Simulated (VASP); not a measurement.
OSZICAR of a VASP run on Ru16:

OSZICAR:
```
       N       E                     dE             d eps       ncg     rms          rms(c)
DAV:   1    -0.139644828638E+03   -0.13964E+03   -0.65630E-04  1584   0.111E-01    0.914E-02
DAV:   2    -0.139647041042E+03   -0.22124E-02   -0.15033E-02  1560   0.517E-01    0.363E-01
DAV:   3    -0.139644656417E+03    0.23846E-02   -0.93121E-03  1660   0.419E-01    0.122E-02
DAV:   4    -0.139644678830E+03   -0.22414E-04   -0.23858E-04  1344   0.506E-02    0.428E-03
DAV:   5    -0.139644680380E+03   -0.15497E-05   -0.14095E-05  1424   0.849E-03    0.453E-03
DAV:   6    -0.139644680107E+03    0.27333E-06   -0.67841E-07   776   0.454E-03
   1 F= -.13964468E+03 E0= -.13964450E+03  d E =-.549005E-03
```

Problem. Which electronic solver shows in the log?

Solution. It is blocked Davidson (ALGO = Normal, or the opening steps of other solvers). The INCAR had ALGO = Normal.

Problem. Can the final energy be trusted as converged?

Solution. The calculation finished and met its thresholds. It stopped with EDIFF = 1E-6, NELM = 100 (PBE GGA, plane waves, VASP's PBE PAW potentials (set 64)).

The cell is a thin slab with vacuum, built from Ru (hcp): (001) face.
